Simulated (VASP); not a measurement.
OSZICAR of a VASP run on Ba (bcc):

**OSZICAR**
```
       N       E                     dE             d eps       ncg     rms          rms(c)
DAV:   1     0.495391522109E+02    0.49539E+02   -0.52090E+03  1512   0.988E+02
DAV:   2     0.329225571754E+00   -0.49210E+02   -0.48353E+02  1928   0.162E+02
DAV:   3    -0.817449059380E+00   -0.11467E+01   -0.11322E+01  1825   0.269E+01
DAV:   4    -0.837045721245E+00   -0.19597E-01   -0.19562E-01  2123   0.298E+00
DAV:   5    -0.837267051485E+00   -0.22133E-03   -0.22124E-03  1868   0.235E-01    0.685E+00
DAV:   6    -0.730824824674E+00    0.10644E+00   -0.11394E-01  1745   0.261E+00    0.365E+00
DAV:   7    -0.692744047579E+00    0.38081E-01   -0.11835E-01  2094   0.258E+00    0.299E-01
DAV:   8    -0.692578989539E+00    0.16506E-03   -0.22031E-03  2042   0.405E-01    0.397E-02
DAV:   9    -0.692545130695E+00    0.33859E-04   -0.61816E-05  1750   0.625E-02    0.146E-02
DAV:  10    -0.692538605380E+00    0.65253E-05   -0.40050E-06  2061   0.252E-02    0.103E-03
DAV:  11    -0.692538688073E+00   -0.82693E-07   -0.31920E-08   876   0.164E-03
   1 F= 0.30559443E+01 E0= 0.30558968E+01  d E =0.305594E+01
       N       E                     dE             d eps       ncg     rms          rms(c)
DAV:   1    -0.705543557212E+00   -0.13005E-01   -0.18919E-02  1523   0.113E+00    0.148E-01
DAV:   2    -0.705032855953E+00    0.51070E-03   -0.98998E-04  1555   0.293E-01    0.579E-02
DAV:   3    -0.704897980674E+00    0.13488E-03   -0.70591E-04  2049   0.190E-01    0.235E-02
DAV:   4    -0.704901197515E+00   -0.32168E-05   -0.77935E-06  1594   0.254E-02    0.129E-02
DAV:   5    -0.704903265975E+00   -0.20685E-05   -0.51695E-06  2087   0.137E-02    0.277E-03
DAV:   6    -0.704903086516E+00    0.17946E-06   -0.50141E-08   786   0.215E-03
   2 F= 0.30559438E+01 E0= 0.30558983E+01  d E =-.510155E-06
       N       E                     dE             d eps       ncg     rms          rms(c)
DAV:   1    -0.698848707681E+00    0.60546E-02   -0.47949E-03  1517   0.570E-01    0.745E-02
DAV:   2    -0.698715807788E+00    0.13290E-03   -0.25061E-04  1547   0.148E-01    0.291E-02
DAV:   3    -0.698681119733E+00    0.34688E-04   -0.17844E-04  2037   0.957E-02    0.119E-02
DAV:   4    -0.698683301461E+00   -0.21817E-05   -0.19564E-06  1256   0.127E-02    0.652E-03
DAV:   5    -0.698686192078E+00   -0.28906E-05   -0.13212E-06  1285   0.727E-03    0.118E-03
DAV:   6    -0.698686297634E+00   -0.10556E-06   -0.87942E-08   770   0.219E-03
   3 F= 0.30559260E+01 E0= 0.30558791E+01  d E =-.183052E-04
```

Which electronic solver shows in the log?

It is blocked Davidson (ALGO = Normal, or the opening steps of other solvers). The INCAR had ALGO = Normal.

Can the final energy be trusted as converged?

The calculation finished and met its thresholds. It stopped with EDIFF = 1E-6, NELM = 100, NSW = 40 and EDIFFG = -0.02 after 3 ionic steps (PBE GGA, plane waves, VASP's PBE PAW potentials (set 64)).

The compound is Ba in the bcc structure. This run relaxes it under an external pressure of 20 GPa. Symmetry was kept, so distortions that lower it aren't found.
